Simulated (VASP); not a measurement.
# SrCd (Pm-3m) in VASP: notebook

The runs below take SrCd through density of states, elastic constants, with PBEsol.

All numbers are computed with VASP 6.6.1; they aren't measurements. Logs are shortened: lines on timing, memory, paths and dates and some standing lists are left out, and cuts for length are marked.

### Step 1. Starting point

It takes space group Pm-3m (No. 221, cubic). Conventional cell: a = 3.973 Å, b = 3.973 Å, c = 3.973 Å, α = 90.00°, β = 90.00°, γ = 90.00°. Sr (site symmetry m-3m) has 8 Cd at 3.44 Å as nearest neighbours. Cd (site symmetry m-3m) has 8 Sr at 3.44 Å as nearest neighbours.

The cell comes from a database or a generator and needn't be the stable form of this composition.

### Step 2. Density of states, PBEsol

Contents of POSCAR:

```
SrCd
1.0
    3.9725352669      0.0000000000      0.0000000000
    0.0000000000      3.9725352669      0.0000000000
    0.0000000000      0.0000000000      3.9725352669
Sr Cd
1 1
Direct
    0.0000000000      0.0000000000      0.0000000000
    0.5000000000      0.5000000000      0.5000000000
```

Contents of INCAR.step1:

```
ALGO = Normal
EDIFF = 1E-6
ENCUT = 520
GGA = PS
ISIF = 2
ISMEAR = 0
LASPH = True
LCHARG = True
LREAL = False
LWAVE = False
NBANDS = 18
NELM = 100
PREC = Accurate
SIGMA = 0.05
```

Contents of KPOINTS.step1:

```
k-points
0
Gamma
  8 8 8
```

Contents of INCAR.step2:

```
ALGO = Normal
EDIFF = 1E-6
ENCUT = 520
GGA = PS
ICHARG = 11
ISIF = 2
ISMEAR = -5
LASPH = True
LCHARG = False
LORBIT = 10
LREAL = False
LWAVE = False
NBANDS = 18
NEDOS = 1001
NELM = 100
PREC = Accurate
SIGMA = 0.05
```

Contents of KPOINTS.step2:

```
k-points
0
Gamma
  12 12 12
```

Potentials or basis: VASP PAW PBE potentials, release 64 (Sr_sv, Cd).

Started as:

```
> cat potpaw_PBE.64/Sr_sv/POTCAR potpaw_PBE.64/Cd/POTCAR > POTCAR
> cp INCAR.step1 INCAR
> cp KPOINTS.step1 KPOINTS
> mpirun -np 1 vasp_std > vasp.out
> cp INCAR.step2 INCAR
> cp KPOINTS.step2 KPOINTS
> mpirun -np 1 vasp_std > vasp.out
```

OUTCAR:

```text
EDIFF = 1E-6
   ENCUT = 520
   GGA = PS
   ICHARG = 11
   ISIF = 2
   ISMEAR = -5
   LASPH = True
   LORBIT = 10
   LREAL = False
   NELM = 100
   PREC = Accurate

 ion  position               nearest neighbor table
   1  0.000  0.000  0.000-   2 3.44   2 3.44   2 3.44   2 3.44   2 3.44   2 3.44   2 3.44   2 3.44

   2  0.500  0.500  0.500-   1 3.44   1 3.44   1 3.44   1 3.44   1 3.44   1 3.44   1 3.44   1 3.44

  LATTYP: Found a simple cubic cell.
 ALAT       =     3.9725352669

  Lattice vectors:

 A1 = (   3.9725352669,   0.0000000000,   0.0000000000)
 A2 = (   0.0000000000,   3.9725352669,   0.0000000000)
 A3 = (   0.0000000000,   0.0000000000,   3.9725352669)

Analysis of symmetry for initial positions (statically):
=====================================================================
 Subroutine PRICEL returns:
 Original cell was already a primitive cell.

 Routine SETGRP: Setting up the symmetry group for a
 simple cubic supercell.

 Subroutine GETGRP returns: Found 48 space group operations
 (whereof 48 operations were pure point group operations)
 out of a pool of 48 trial point group operations.

The static configuration has the point symmetry O_h .

Analysis of symmetry for dynamics (positions and initial velocities):
=====================================================================
 Subroutine PRICEL returns:
 Original cell was already a primitive cell.

 Routine SETGRP: Setting up the symmetry group for a
 simple cubic supercell.

 Subroutine GETGRP returns: Found 48 space group operations
 (whereof 48 operations were pure point group operations)
 out of a pool of 48 trial point group operations.

The dynamic configuration has the point symmetry O_h .

 Subroutine INISYM returns: Found 48 space group operations
 (whereof 48 operations are pure point group operations),
 and found     1 'primitive' translations

----------------------------------------------------------------------------------------

                                     Primitive cell

  volume of cell :      62.6907

  direct lattice vectors                    reciprocal lattice vectors
     3.972535267  0.000000000  0.000000000     0.251728413  0.000000000  0.000000000
     0.000000000  3.972535267  0.000000000     0.000000000  0.251728413  0.000000000
     0.000000000  0.000000000  3.972535267     0.000000000  0.000000000  0.251728413

  length of vectors
     3.972535267  3.972535267  3.972535267     0.251728413  0.251728413  0.251728413

  position of ions in fractional coordinates (direct lattice)
     0.000000000  0.000000000  0.000000000
     0.500000000  0.500000000  0.500000000

  ion indices of the primitive-cell ions
   primitive index   ion index
                 1           1
                 2           2

----------------------------------------------------------------------------------------

 KPOINTS: k-points

Automatic generation of k-mesh.
 Grid dimensions read from file:
 generate k-points for:   12   12   12

 Generating k-lattice:

  Cartesian coordinates                     Fractional coordinates (reciprocal lattice)
     0.020977368  0.000000000  0.000000000     0.083333333  0.000000000  0.000000000
     0.000000000  0.020977368  0.000000000     0.000000000  0.083333333  0.000000000
     0.000000000  0.000000000  0.020977368     0.000000000  0.000000000  0.083333333

  Length of vectors
     0.020977368  0.020977368  0.020977368

  Shift w.r.t. Gamma in fractional coordinates (k-lattice)
     0.000000000  0.000000000  0.000000000

 TETIRR: Found    854 inequivalent tetrahedra from    10368

 Subroutine IBZKPT returns following result:
 ===========================================

 Found     84 irreducible k-points:

 Following reciprocal coordinates:
            Coordinates               Weight
  0.000000  0.000000  0.000000      1.000000
  0.083333  0.000000  0.000000      6.000000
  0.166667  0.000000  0.000000      6.000000
  0.250000  0.000000  0.000000      6.000000
  0.333333  0.000000  0.000000      6.000000
  0.416667  0.000000  0.000000      6.000000
[... 16 lines left out ...]
  0.333333  0.333333  0.000000     12.000000
  0.416667  0.333333  0.000000     24.000000
 [... further k-points ...]
   k-points           NKPTS =     84   k-points in BZ     NKDIM =     84   number of bands    NBANDS=     18
   number of dos      NEDOS =   1001   number of ions     NIONS =      2
   total plane-waves  NPLWV =  27000
   dimension x,y,z NGX =    30 NGY =   30 NGZ =   30
   dimension x,y,z NGXF=    60 NGYF=   60 NGZF=   60
   ions per type =               1   1
   NGX,Y,Z   is equivalent  to a cutoff of  12.55, 12.55, 12.55 a.u.
   NGXF,Y,Z  is equivalent  to a cutoff of  25.11, 25.11, 25.11 a.u.
 SYSTEM =  unknown system
   PREC   = accura    normal or accurate (medium, high low for compatibility)
   ISTART =      0    job   : 0-new  1-cont  2-samecut
   ICHARG =     11    charge: 1-file 2-atom 10-const
   ISPIN  =      1    spin polarized calculation?
   LNONCOLLINEAR =      F non collinear calculations
   LSORBIT =      F    spin-orbit coupling
   LASPH  =      T    aspherical Exc in radial PAW
   ENCUT  =  520.0 eV  38.22 Ry    6.18 a.u.   7.39  7.39  7.39*2*pi/ulx,y,z
   NELM   =    100;   NELMIN=  2; NELMDL=  0     # of ELM steps
   EDIFF  = 0.1E-05   stopping-criterion for ELM
   LREAL  =      F    real-space projection
   EDIFFG = 0.1E-04   stopping-criterion for IOM
   NSW    =      0    number of steps for IOM
   IBRION =     -1    ionic relax: 0-MD 1-quasi-New 2-CG
   NFREE  =      0    steps in history (QN), initial steepest desc. (CG)
   ISIF   =      2    stress and relaxation
   ISYM   =      2    0-nonsym 1-usesym 2-fastsym
   POTIM  = 0.5000    time-step for ionic-motion
   TEBEG  =    0.0;   TEEND  =   0.0 temperature during run
   PSTRESS=    0.0 pullay stress
   NELECT =      22.0000    total number of electrons
   NUPDOWN=      -1.0000    fix difference up-down
   EMIN   =  10.00;   EMAX   =-10.00  energy-range for DOS
   EFERMI =   0.00;   METHOD = LEGACY
   ISMEAR =    -5;   SIGMA  =   0.05  broadening in eV -4-tet -1-fermi 0-gaus
   EFERMI_NEDOS =   21; number of points for ismear=-14 and -15
   IALGO  =     38    algorithm
   IMIX   =      4    mixing-type and parameters
     AMIX     =   0.40;   BMIX     =  1.00
     AMIX_MAG =   1.60;   BMIX_MAG =  1.00
  volume/ion in A,a.u.               =      31.35       211.53
  Fermi-wavevector in a.u.,A,eV,Ry     =   1.154732  2.182128 18.142098  1.333407
  Thomas-Fermi vector in A             =   2.291366
   LORBIT       =     10    0 simple, 1 ext, 2 COOP (PROOUT), +10 PAW based schemes
   GGA     = PS    functional components
   LHFCALC =     F    Hartree Fock is set to
   AEXX    =    0.0000 exact exchange contribution
   IVDW    =     0    specifies the selected vdW correction
   LEPSILON=     F    determine dielectric tensor
   LRPA    =     F    only Hartree local field effects (RPA)
 non-spin polarized calculation
 Fermi weights with tetrahedron method with Bloechl corrections
  energy-cutoff  :      520.00
  volume of cell :       62.69
 maximum number of plane-waves:      1743
 NGX is ok and might be reduce to    30

 number of electron      22.0000008 magnetization

 Free energy of the ion-electron system (eV)
  ---------------------------------------------------
  ext. energy  EPLUGINS =         0.00000000
  ---------------------------------------------------
  free energy    TOTEN  =        -3.67804161 eV

  energy without entropy =       -3.67804161  energy(sigma->0) =       -3.67804161

 E-fermi :   2.2594     XC(G=0):  -9.3827

 val. band max:        2.3171473968   @ k =   0.2500   0.2500   0.0000
 cond. band min:       2.2624789069   @ k =   0.5000   0.5000   0.0000
 fundamental gap:     -0.0546684899
 Fermi energy:         2.2593811774

 k-point     1 :       0.0000    0.0000    0.0000
  band No.  band energies     occupation
      1     -33.3696      2.00000
      2     -15.3280      2.00000
      3     -15.3280      2.00000
      4     -15.3280      2.00000
      5      -6.3864      2.00000
      6      -6.3864      2.00000
[... 10 lines left out ...]
     17       7.5849      0.00000
     18       7.5849      0.00000

 k-point     2 :       0.0833    0.0000    0.0000
  band No.  band energies     occupation
      1     -33.3687      2.00000
      2     -15.3457      2.00000
      3     -15.3268      2.00000
      4     -15.3268      2.00000
      5      -6.3844      2.00000
      6      -6.3739      2.00000
[... 10 lines left out ...]
     17       7.9040      0.00000
     18       7.9040      0.00000

 k-point     3 :       0.1667    0.0000    0.0000
  band No.  band energies     occupation
      1     -33.3662      2.00000
      2     -15.3935      2.00000
      3     -15.3234      2.00000
      4     -15.3234      2.00000
      5      -6.3788      2.00000
      6      -6.3400      2.00000
[... 10 lines left out ...]
     17       8.5298      0.00000
     18       8.5298      0.00000

 k-point     4 :       0.2500    0.0000    0.0000
  band No.  band energies     occupation
      1     -33.3628      2.00000
      2     -15.4576      2.00000
      3     -15.3187      2.00000
      4     -15.3187      2.00000
      5      -6.3712      2.00000
      6      -6.2939      2.00000
[... 375 lines left out ...]
      4     -15.2962      2.00000
      5      -6.3218      2.00000
      6      -6.3132      2.00000
[... 10 lines left out ...]
     17       9.1881      0.00000
     18       9.2905      0.00000

 k-point    23 :       0.3333    0.3333    0.0000
  band No.  band energies     occupation
      1     -33.3495      2.00000
      2     -15.4965      2.00000
      3     -15.4859      2.00000
      4     -15.2958      2.00000
      5      -6.3289      2.00000
      6      -6.3088      2.00000
[... 10 lines left out ...]
     17       8.1156      0.00000
     18       9.9767      0.00000

 k-point    24 :       0.4167    0.3333    0.0000
  band No.  band energies     occupation
      1     -33.3471      2.00000
      2     -15.5333      2.00000
      3     -15.4838      2.00000
      4     -15.2913      2.00000
      5      -6.3478      2.00000
      6      -6.3037      2.00000
[... 10 lines left out ...]
     17       8.4758      0.00000
     18       9.4888      0.00000

 [... further k-points ...]

------------------------ aborting loop because EDIFF is reached ----------------------------------------

  FORCE on cell =-STRESS in cart. coord.  units (eV):
  Direction    XX          YY          ZZ          XY          YZ          ZX
  --------------------------------------------------------------------------------------
  -------------------------------------------------------------------------------------
  Total        0.0948300      0.0948300      0.0948300      0.0000000      0.0000000      0.0000000
  in kB        2.4235569      2.4235569      2.4235569      0.0000000      0.0000000      0.0000000
  external PRESSURE =       2.4235569 kB  Pullay stress =       0.0000000 kB

 VOLUME and BASIS-vectors are now :
 -----------------------------------------------------------------------------
  energy-cutoff  :      520.00
  volume of cell :       62.69
      direct lattice vectors                 reciprocal lattice vectors
     3.972535267  0.000000000  0.000000000     0.251728413  0.000000000  0.000000000
     0.000000000  3.972535267  0.000000000     0.000000000  0.251728413  0.000000000
     0.000000000  0.000000000  3.972535267     0.000000000  0.000000000  0.251728413

 POSITION                                       TOTAL-FORCE (eV/Angst)
 -----------------------------------------------------------------------------------
      0.00000      0.00000      0.00000         0.000000      0.000000      0.000000
      1.98627      1.98627      1.98627         0.000000      0.000000      0.000000
 -----------------------------------------------------------------------------------
    total drift:                                0.000000      0.000000      0.000000

  FREE ENERGIE OF THE ION-ELECTRON SYSTEM (eV)
  ---------------------------------------------------
  free  energy   TOTEN  =        -3.6780416083 eV

  energy  without entropy=       -3.6780416083  energy(sigma->0) =       -3.67804161

 total charge

# of ion       s       p       d       tot
------------------------------------------
    1        2.043   5.715   0.211   7.969
    2        0.628   0.259   9.448  10.335
--------------------------------------------------
tot          2.671   5.974   9.659  18.304
```

Wall time 93 s (1 thread of Intel Xeon Platinum 8259CL at 2.50GHz (Skylake/Cascade Lake), shared host); peak memory 0.23 GiB.

Results:

```
Valence electrons inside the program's atomic spheres : Sr 7.97; Cd 10.34
```

States per cell in windows of 1 eV (zero at the Fermi level; states under -8 eV left out):
```tsv
from (eV)	total	Sr1_d	Cd2_p	Cd2_s	Sr1_p	Cd2_d	Sr1_s
-8.0	0.00	0.00	0.00	0.00	0.00	0.00	0.00
-7.0	0.00	0.00	0.00	0.00	0.00	0.00	0.00
-6.0	0.18	0.00	0.00	0.04	0.00	0.00	0.01
-5.0	0.50	0.00	0.01	0.13	0.01	0.00	0.01
-4.0	1.06	0.03	0.01	0.33	0.03	0.01	0.01
-3.0	0.29	0.02	0.01	0.07	0.00	0.00	0.00
-2.0	0.45	0.02	0.05	0.02	0.01	0.00	0.02
-1.0	1.54	0.14	0.18	0.03	0.04	0.02	0.03
0.0	1.26	0.16	0.15	0.02	0.05	0.02	0.01
1.0	1.22	0.27	0.08	0.03	0.02	0.03	0.02
2.0	2.84	0.78	0.20	0.05	0.06	0.04	0.02
3.0	1.41	0.46	0.06	0.01	0.04	0.04	0.01
4.0	1.66	0.65	0.04	0.03	0.05	0.05	0.01
5.0	1.51	0.69	0.05	0.10	0.01	0.02	0.02
6.0	2.21	1.06	0.10	0.08	0.03	0.03	0.05
7.0	1.78	0.51	0.12	0.03	0.06	0.06	0.10
```

Caveat: the PAW data sets were made with another functional, which shifts forces and pressure a little; tetrahedron occupations give inexact forces and stress in metals.

### Step 3. Elastic constants, PBEsol

Contents of INCAR:

```
SYSTEM = SrCd
ALGO     = Normal         ! electronic algorithm
EDIFF    = 1E-8           ! SCF threshold, eV
ENCUT    = 600            ! plane-wave cutoff, eV
GGA      = PS             ! functional
IBRION   = 6              ! ionic algorithm
ISIF     = 3              ! what is computed and relaxed
ISMEAR   = 0              ! smearing method
LASPH    = .True.         ! aspherical terms in the spheres
LCHARG   = .False.        ! write CHGCAR
LREAL    = .False.        ! projectors in reciprocal space
LWAVE    = .False.        ! write WAVECAR
NBANDS   = 18             ! bands
NELM     = 100            ! most SCF steps
NFREE    = 2            
NSW      = 1              ! ionic steps
POTIM    = 0.015          ! step
PREC     = Accurate       ! precision mode
SIGMA    = 0.05           ! smearing width, eV
```

Contents of KPOINTS:

```
k-points
0
Gamma
  8 8 8
  0 0 0
```

POSCAR is that of step 2.

Potentials or basis: VASP PAW PBE potentials, release 64 (Sr_sv, Cd).

Started as:

```
> cat potpaw_PBE.64/Sr_sv/POTCAR potpaw_PBE.64/Cd/POTCAR > POTCAR
> mpirun -np 1 vasp_std > vasp.out
```

Run time: 18 min. Hardware: 1 thread of Intel Xeon Platinum 8259CL at 2.50GHz (Skylake/Cascade Lake), shared host; peak memory 0.53 GiB.

The run converged. Its results:

```yaml
Elastic_constants_C11_C12_C44: 19, 35, 18 GPa
Voigt_bulk_modulus: 30 GPa
Highest_phonon_frequency_at_Γ_LO-TO_splitting_left_out: 107 cm⁻¹
```

Phonon frequencies in cm⁻¹ (negative: imaginary):
| q point | frequencies |
| --- | --- |
| (0.000, 0.000, 0.000) | 0 0 0 107 107 107 |

Elastic tensor in Voigt notation (GPa, in the Cartesian axes of the cell as first typed):
```
19 35 35  0  0  0
35 19 35  0  0  0
35 35 19  0  0  0
 0  0  0 18  0  0
 0  0  0  0 18  0
 0  0  0  0  0 18
```

Clamped-ion elastic tensor (GPa):
```
19 35 35  0  0  0
35 19 35  0  0  0
35 35 19  0  0  0
 0  0  0 18  0  0
 0  0  0  0 18  0
 0  0  0  0  0 18
```

Caveat: the elastic tensor has a negative eigenvalue, so either the cell is unstable as it stands or the mesh is too thin; the PAW data sets were made with another functional, which shifts forces and pressure a little.
